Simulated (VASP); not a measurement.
Calculation: PBE GGA, VASP's PBE PAW potentials (set 64) (plane waves; VASP).

Input for VASP

KPOINTS:
```
Regular mesh
0
gamma
1 1 1
```

INCAR:
```
ALGO=Fast
EDIFF=1E-5
EDIFFG=-0.03
ENCUT=400
GGA=PE
IBRION=2
ISIF=2
ISMEAR=0
ISYM=0
LASPH=.TRUE.
LCHARG=.FALSE.
LMAXMIX=4
LREAL=Auto
LWAVE=.FALSE.
NELM=100
NELMIN=4
NSW=60
PREC=Normal
SIGMA=0.05
SYSTEM=In28P26
```

**POSCAR**
```
In28P26
1
   -0.0000000000     8.9995127568     8.9995127568
    8.9995127568    -0.0000000000     8.9995127568
    8.9995127568     8.9995127568    -0.0000000000
In P
28 26
Direct
  0.0000000000   0.0000000000   0.0000000000
  0.0000000000   0.0000000000   0.3333330000
  0.0000000000   0.0000000000   0.6666670000
  0.0000000000   0.3333330000   0.0000000000
  0.0000000000   0.3333330000   0.3333330000
  0.0000000000   0.3333330000   0.6666670000
  0.0000000000   0.6666670000   0.0000000000
  0.0000000000   0.6666670000   0.3333330000
  0.0000000000   0.6666670000   0.6666670000
  0.3333330000   0.0000000000   0.0000000000
  0.3333330000   0.0000000000   0.3333330000
  0.3333330000   0.0000000000   0.6666670000
  0.3333330000   0.3333330000   0.0000000000
  0.3300770000   0.3313660000   0.3389890000
  0.4157900000   0.4150750000   0.4172240000
  0.3313350000   0.3321660000   0.6644660000
  0.3333330000   0.6666670000   0.0000000000
  0.3323540000   0.6651030000   0.3318780000
  0.3333330000   0.6666670000   0.6666670000
  0.6666670000   0.0000000000   0.0000000000
  0.6666670000   0.0000000000   0.3333330000
  0.6666670000   0.0000000000   0.6666670000
  0.6666670000   0.3333330000   0.0000000000
  0.6685950000   0.3359180000   0.3357880000
  0.6666670000   0.3333330000   0.6666670000
  0.6666670000   0.6666670000   0.0000000000
  0.6666670000   0.6666670000   0.3333330000
  0.6666670000   0.6666670000   0.6666670000
  0.0833330000   0.0833330000   0.0833330000
  0.0833330000   0.0833330000   0.4166670000
  0.0833330000   0.0833330000   0.7500000000
  0.0833330000   0.4166670000   0.0833330000
  0.0833330000   0.4166670000   0.4166670000
  0.0833330000   0.4166670000   0.7500000000
  0.0833330000   0.7500000000   0.0833330000
  0.0833330000   0.7500000000   0.4166670000
  0.0833330000   0.7500000000   0.7500000000
  0.4166670000   0.0833330000   0.0833330000
  0.4166670000   0.0833330000   0.4166670000
  0.4166670000   0.0833330000   0.7500000000
  0.4166670000   0.4166670000   0.0833330000
  0.4166670000   0.4166670000   0.7500000000
  0.4166670000   0.7500000000   0.0833330000
  0.4166670000   0.7500000000   0.4166670000
  0.4166670000   0.7500000000   0.7500000000
  0.7500000000   0.0833330000   0.0833330000
  0.7500000000   0.0833330000   0.4166670000
  0.7500000000   0.0833330000   0.7500000000
  0.7500000000   0.4166670000   0.0833330000
  0.7500000000   0.4166670000   0.4166670000
  0.7500000000   0.4166670000   0.7500000000
  0.7500000000   0.7500000000   0.0833330000
  0.7500000000   0.7500000000   0.4166670000
  0.7500000000   0.7500000000   0.7500000000
```

POTCAR, in this order: In P (PBE.64 set). Program: vasp_gam.

Output of the run:

**OUTCAR**
```
 ion  position               nearest neighbor table
   1  0.000  0.000  0.000-  29 2.60  31 2.60  35 2.60  46 2.60
   2  0.000  0.000  0.333-  29 2.60  30 2.60  36 2.60  47 2.60
   3  0.000  0.000  0.667-  31 2.60  30 2.60  37 2.60  48 2.60
   4  0.000  0.333  0.000-  29 2.60  32 2.60  34 2.60  49 2.60
   5  0.000  0.333  0.333-  30 2.60  32 2.60  50 2.60  33 2.60
   6  0.000  0.333  0.667-  31 2.60  33 2.60  34 2.60  51 2.60
   7  0.000  0.667  0.000-  35 2.60  32 2.60  37 2.60  52 2.60
   8  0.000  0.667  0.333-  33 2.60  35 2.60  36 2.60  53 2.60
   9  0.000  0.667  0.667-  37 2.60  36 2.60  34 2.60  54 2.60
  10  0.333  0.000  0.000-  29 2.60  38 2.60  40 2.60  43 2.60
  11  0.333  0.000  0.333-  30 2.60  38 2.60  44 2.60  39 2.60
  12  0.333  0.000  0.667-  31 2.60  39 2.60  40 2.60  45 2.60
  13  0.333  0.333  0.000-  32 2.60  38 2.60  42 2.60  41 2.60
  14  0.330  0.331  0.339-  33 2.56  15 2.57  39 2.58  41 2.66
  15  0.416  0.415  0.417-  16 2.57  14 2.57  18 2.60  24 2.63
  16  0.331  0.332  0.664-  15 2.57  34 2.58  40 2.59  42 2.65
  17  0.333  0.667  0.000-  35 2.60  41 2.60  43 2.60  45 2.60
  18  0.332  0.665  0.332-  43 2.58  36 2.59  15 2.60  44 2.64
  19  0.333  0.667  0.667-  37 2.60  42 2.60  44 2.60  45 2.60
  20  0.667  0.000  0.000-  46 2.60  38 2.60  48 2.60  52 2.60
  21  0.667  0.000  0.333-  39 2.60  46 2.60  47 2.60  53 2.60
  22  0.667  0.000  0.667-  48 2.60  47 2.60  40 2.60  54 2.60
  23  0.667  0.333  0.000-  41 2.60  46 2.60  49 2.60  51 2.60
  24  0.669  0.336  0.336-  50 2.53  49 2.62  47 2.63  15 2.63
...
```

### OSZICAR
```
...
RMM:   2    -0.210358809092E+03   -0.11049E-02   -0.20631E-02   272   0.321E-01    0.725E-02
RMM:   3    -0.210359229921E+03   -0.42083E-03   -0.47000E-03   294   0.152E-01    0.827E-02
RMM:   4    -0.210359256326E+03   -0.26405E-04   -0.68227E-04   308   0.616E-02    0.740E-02
RMM:   5    -0.210359195024E+03    0.61302E-04   -0.43223E-04   272   0.389E-02    0.203E-02
RMM:   6    -0.210359216204E+03   -0.21180E-04   -0.14571E-04   272   0.226E-02    0.194E-02
RMM:   7    -0.210359200581E+03    0.15623E-04   -0.20119E-05   169   0.961E-03    0.115E-02
RMM:   8    -0.210359195247E+03    0.53336E-05   -0.33866E-05   204   0.892E-03
  22 F= -.21035920E+03 E0= -.21035918E+03  d E =-.596009E-02
       N       E                     dE             d eps       ncg     rms          rms(c)
DAV:   1    -0.210360073959E+03   -0.87338E-03   -0.15436E-01   288   0.724E-01    0.220E-01
RMM:   2    -0.210360621849E+03   -0.54789E-03   -0.95639E-03   272   0.219E-01    0.493E-02
RMM:   3    -0.210360823415E+03   -0.20157E-03   -0.22123E-03   295   0.104E-01    0.565E-02
RMM:   4    -0.210360835660E+03   -0.12245E-04   -0.31376E-04   307   0.417E-02    0.502E-02
RMM:   5    -0.210360807619E+03    0.28041E-04   -0.20130E-04   272   0.265E-02    0.138E-02
RMM:   6    -0.210360817780E+03   -0.10161E-04   -0.68805E-05   228   0.154E-02    0.135E-02
RMM:   7    -0.210360812257E+03    0.55237E-05   -0.70656E-06   166   0.611E-03
  23 F= -.21036081E+03 E0= -.21036080E+03  d E =-.757710E-02
       N       E                     dE             d eps       ncg     rms          rms(c)
DAV:   1    -0.210360823925E+03   -0.61447E-05   -0.11804E-02   304   0.201E-01    0.631E-02
RMM:   2    -0.210360876066E+03   -0.52141E-04   -0.80310E-04   272   0.631E-02    0.137E-02
RMM:   3    -0.210360892056E+03   -0.15990E-04   -0.17702E-04   294   0.296E-02    0.166E-02
RMM:   4    -0.210360892765E+03   -0.70953E-06   -0.23201E-05   174   0.120E-02
  24 F= -.21036089E+03 E0= -.21036089E+03  d E =-.765760E-02
       N       E                     dE             d eps       ncg     rms          rms(c)
DAV:   1    -0.210364030014E+03   -0.31380E-02   -0.96439E-02   272   0.589E-01    0.182E-01
RMM:   2    -0.210364550629E+03   -0.52062E-03   -0.65618E-03   272   0.182E-01    0.453E-02
RMM:   3    -0.210364674202E+03   -0.12357E-03   -0.13976E-03   293   0.854E-02    0.431E-02
RMM:   4    -0.210364661965E+03    0.12237E-04   -0.17506E-04   274   0.347E-02    0.169E-02
RMM:   5    -0.210364665843E+03   -0.38782E-05   -0.62763E-05   250   0.182E-02
  25 F= -.21036467E+03 E0= -.21036466E+03  d E =-.377308E-02
       N       E                     dE             d eps       ncg     rms          rms(c)
DAV:   1    -0.210365530126E+03   -0.86816E-03   -0.16022E-01   288   0.760E-01    0.236E-01
RMM:   2    -0.210366425499E+03   -0.89537E-03   -0.11135E-02   272   0.237E-01    0.573E-02
RMM:   3    -0.210366639441E+03   -0.21394E-03   -0.23755E-03   293   0.111E-01    0.566E-02
RMM:   4    -0.210366619674E+03    0.19767E-04   -0.29877E-04   274   0.453E-02    0.229E-02
RMM:   5    -0.210366626686E+03   -0.70115E-05   -0.11269E-04   276   0.240E-02    0.894E-03
RMM:   6    -0.210366626060E+03    0.62578E-06   -0.28552E-05   181   0.116E-02
  26 F= -.21036663E+03 E0= -.21036662E+03  d E =-.573329E-02
       N       E                     dE             d eps       ncg     rms          rms(c)
DAV:   1    -0.210369231840E+03   -0.26052E-02   -0.13198E-01   288   0.688E-01    0.183E-01
RMM:   2    -0.210369882370E+03   -0.65053E-03   -0.79848E-03   272   0.205E-01    0.418E-02
RMM:   3    -0.210370050776E+03   -0.16841E-03   -0.17468E-03   291   0.972E-02    0.510E-02
RMM:   4    -0.210370054826E+03   -0.40498E-05   -0.24539E-04   289   0.396E-02    0.365E-02
RMM:   5    -0.210370051441E+03    0.33852E-05   -0.14198E-04   272   0.237E-02    0.116E-02
RMM:   6    -0.210370049928E+03    0.15130E-05   -0.19629E-05   170   0.110E-02
  27 F= -.21037005E+03 E0= -.21037004E+03  d E =-.342387E-02
       N       E                     dE             d eps       ncg     rms          rms(c)
DAV:   1    -0.210369530020E+03    0.52142E-03   -0.40684E-01   288   0.121E+00    0.322E-01
RMM:   2    -0.210371553178E+03   -0.20232E-02   -0.24817E-02   272   0.361E-01    0.740E-02
RMM:   3    -0.210372086671E+03   -0.53349E-03   -0.54794E-03   291   0.172E-01    0.899E-02
RMM:   4    -0.210372097275E+03   -0.10605E-04   -0.75920E-04   289   0.700E-02    0.627E-02
RMM:   5    -0.210372090102E+03    0.71738E-05   -0.41943E-04   273   0.413E-02    0.196E-02
RMM:   6    -0.210372085690E+03    0.44117E-05   -0.59073E-05   244   0.189E-02
  28 F= -.21037209E+03 E0= -.21037208E+03  d E =-.545963E-02
       N       E                     dE             d eps       ncg     rms          rms(c)
DAV:   1    -0.210373473557E+03   -0.13835E-02   -0.20840E-01   288   0.863E-01    0.238E-01
RMM:   2    -0.210374484115E+03   -0.10106E-02   -0.12850E-02   272   0.260E-01    0.546E-02
RMM:   3    -0.210374758411E+03   -0.27430E-03   -0.28666E-03   292   0.123E-01    0.684E-02
RMM:   4    -0.210374773544E+03   -0.15133E-04   -0.42772E-04   300   0.502E-02    0.572E-02
RMM:   5    -0.210374758806E+03    0.14738E-04   -0.33566E-04   272   0.336E-02    0.184E-02
RMM:   6    -0.210374757659E+03    0.11475E-05   -0.46305E-05   213   0.162E-02
  29 F= -.21037476E+03 E0= -.21037475E+03  d E =-.267197E-02
       N       E                     dE             d eps       ncg     rms          rms(c)
DAV:   1    -0.210374380284E+03    0.37852E-03   -0.16169E-01   288   0.762E-01    0.216E-01
RMM:   2    -0.210375168069E+03   -0.78779E-03   -0.10171E-02   272   0.230E-01    0.490E-02
RMM:   3    -0.210375400970E+03   -0.23290E-03   -0.23722E-03   293   0.111E-01    0.589E-02
RMM:   4    -0.210375413677E+03   -0.12707E-04   -0.34076E-04   300   0.449E-02    0.484E-02
RMM:   5    -0.210375402911E+03    0.10766E-04   -0.24669E-04   272   0.293E-02    0.146E-02
RMM:   6    -0.210375403494E+03   -0.58304E-06   -0.37630E-05   204   0.144E-02
  30 F= -.21037540E+03 E0= -.21037540E+03  d E =-.331780E-02
       N       E                     dE             d eps       ncg     rms          rms(c)
DAV:   1    -0.210376192045E+03   -0.78913E-03   -0.14391E-01   288   0.719E-01    0.213E-01
RMM:   2    -0.210376832048E+03   -0.64000E-03   -0.91150E-03   272   0.218E-01    0.491E-02
RMM:   3    -0.210377022940E+03   -0.19089E-03   -0.20392E-03   293   0.104E-01    0.544E-02
RMM:   4    -0.210377034478E+03   -0.11538E-04   -0.30528E-04   298   0.425E-02    0.474E-02
RMM:   5    -0.210377021396E+03    0.13082E-04   -0.24723E-04   272   0.287E-02    0.137E-02
RMM:   6    -0.210377022278E+03   -0.88226E-06   -0.37752E-05   207   0.141E-02
  31 F= -.21037702E+03 E0= -.21037702E+03  d E =-.161878E-02
       N       E                     dE             d eps       ncg     rms          rms(c)
DAV:   1    -0.210376930174E+03    0.91222E-04   -0.28366E-02   320   0.320E-01    0.990E-02
RMM:   2    -0.210377059139E+03   -0.12897E-03   -0.19173E-03   272   0.990E-02    0.232E-02
RMM:   3    -0.210377105081E+03   -0.45942E-04   -0.46939E-04   299   0.485E-02    0.251E-02
RMM:   4    -0.210377106963E+03   -0.18821E-05   -0.58333E-05   237   0.190E-02
  32 F= -.21037711E+03 E0= -.21037710E+03  d E =-.170347E-02
       N       E                     dE             d eps       ncg     rms          rms(c)
DAV:   1    -0.210377094399E+03    0.10682E-04   -0.36581E-03   304   0.115E-01    0.318E-02
RMM:   2    -0.210377113366E+03   -0.18966E-04   -0.24029E-04   272   0.351E-02    0.652E-03
RMM:   3    -0.210377115699E+03   -0.23338E-05   -0.36417E-05   195   0.152E-02    0.771E-03
RMM:   4    -0.210377115444E+03    0.25518E-06   -0.53600E-06   153   0.596E-03
  33 F= -.21037712E+03 E0= -.21037711E+03  d E =-.171195E-02
```

OUTCAR:
```
------------------------ aborting loop because EDIFF is reached ----------------------------------------
  FORCE on cell =-STRESS in cart. coord.  units (eV):
  Direction    XX          YY          ZZ          XY          YZ          ZX
  --------------------------------------------------------------------------------------
  Total       25.6388723     25.9873751     22.0163409     -4.9759958      0.7943895     -0.6042204
  in kB       28.1788014     28.5618288     24.1974018     -5.4689456      0.8730862     -0.6640779
  external PRESSURE =      26.9793440 kB  Pullay stress =       0.0000000 kB
  volume of cell :     1457.76
      direct lattice vectors                 reciprocal lattice vectors
     0.000000000  8.999512757  8.999512757    -0.055558563  0.055558563  0.055558563
     8.999512757  0.000000000  8.999512757     0.055558563 -0.055558563  0.055558563
     8.999512757  8.999512757  0.000000000     0.055558563  0.055558563 -0.055558563
  FREE ENERGIE OF THE ION-ELECTRON SYSTEM (eV)
  ---------------------------------------------------
  free  energy   TOTEN  =      -210.3771154442 eV

  energy  without entropy=     -210.3771096744  energy(sigma->0) =     -210.37711256

 reached required accuracy - stopping structural energy minimisation
```
(Selected blocks of OUTCAR.)

File CONTCAR:
```
In28P26
   1.00000000000000
     0.0000000000000000    8.9995127567999997    8.9995127567999997
     8.9995127567999997    0.0000000000000000    8.9995127567999997
     8.9995127567999997    8.9995127567999997    0.0000000000000000
  In              P
    28    26
Direct
     0.0005635519804583    0.9998850641260491    0.0001697721748346
     0.0050010245592607    0.0044268575826687    0.3283608797599941
     0.0007408205660559    0.9989811237103546    0.6652975565850114
     0.0039421252137266    0.3318370770707687    0.0006391913520722
     0.0036909162759966    0.3320986488610390    0.3302736308196085
     0.9969696937459189    0.3293390888466997    0.6702919954239753
     0.0004405394442590    0.6673877510313457    0.9994842665480189
     0.9909339890025172    0.6736058948006243    0.3319953090753252
     0.9935073373866531    0.6716067349581907    0.6699602849232890
     0.3360761304316929    0.0002649963260534    0.0000301386521957
     0.3359910695716054    0.9990494702847966    0.3303485238538451
     0.3286920913457042    0.9999797482450414    0.6685209169747910
     0.3349931503724459    0.3324038956703542    0.0000578710914874
     0.3142588917890730    0.3206882815550532    0.3194712840753682
     0.4329178574821027    0.4317695592922485    0.4011025808571796
     0.3175089644444027    0.3200050043416681    0.7102780554777530
     0.3293339542470156    0.6724281255876263    0.9984738428140598
     0.3059723926223996    0.6923240325202884    0.3329082747939304
     0.3300936088017974    0.6717088698756674    0.6657092518835926
     0.6697495533810131    0.9983484667565059    0.9989932678292177
     0.6713342607304381    0.9987986046905732    0.3299296023911404
     0.6718195736740032    0.9962010161588072    0.6677220224929754
     0.6722957382992142    0.3294674482031681    0.0000154358057307
     0.6922035822098503    0.3127383154141758    0.3323034250970016
     0.6726853188400125    0.3296191757126249    0.6663415417427829
     0.6668563874087821    0.6647457387509591    0.0044620159148348
     0.6666474621113671    0.6652434612287396    0.3313196146506942
     0.6647275533055474    0.6669544336688337    0.6680522417977276
     0.0876890662934127    0.0835771334436632    0.0791965445452222
     0.0876877402114008    0.0836895409475469    0.4153496925844479
     0.0812912435336369    0.0820359125891804    0.7508874470770769
     0.0867472984666786    0.4176248175701125    0.0812269727176177
     0.0756137955290456    0.4224061009783091    0.4200673070141475
     0.0784051945238201    0.4206399316758366    0.7480327662429423
     0.0814626725588469    0.7508457555084126    0.0840934471896304
     0.0635728259040670    0.7591175717462670    0.4218579054050773
     0.0822828350019356    0.7502523805307296    0.7504033340350748
     0.4205194831165977    0.0837989919169786    0.0810659106136544
     0.4197356727054721    0.0814835686262624    0.4176798939765722
     0.4205265386075232    0.0806101030768091    0.7467717817307136
     0.4200010262842468    0.4204920286910984    0.0795976103547722
     0.4207862470836741    0.4198882664758761    0.7473207718339385
     0.4158884527289839    0.7508472545149001    0.0834396957661120
     0.4156323597786332    0.7496064221379851    0.4157845477942496
     0.4153511258099059    0.7511872488283949    0.7497115411444468
     0.7518496824128457    0.0819271926961843    0.0825296393488030
     0.7596780949244463    0.0693642308789250    0.4192626758912688
     0.7518810042815528    0.0817133005854704    0.7499658376739007
     0.7554702427630832    0.4142943077181015    0.0817558109111089
     0.7556489049184740    0.4147911092621732    0.4166059080141168
     0.7483670485650108    0.4171887310677078    0.7515120385413734
     0.7513492260035788    0.7492068431537307    0.0833821783860152
     0.7424536874187359    0.7502347202506088    0.4187361328733616
     0.7449789913310868    0.7475646498578126    0.7562618134759107
```

The supercell is sampled at Γ alone, which is coarse: total energies, pressure and levels can be off, energies of defects by several tenths of an eV.

The cell is a supercell of zincblende InP with a neutral antisite defect, In on a P site (In_P), relaxed at fixed cell. The run is not spin-polarised, so no state with unpaired spins was tried.
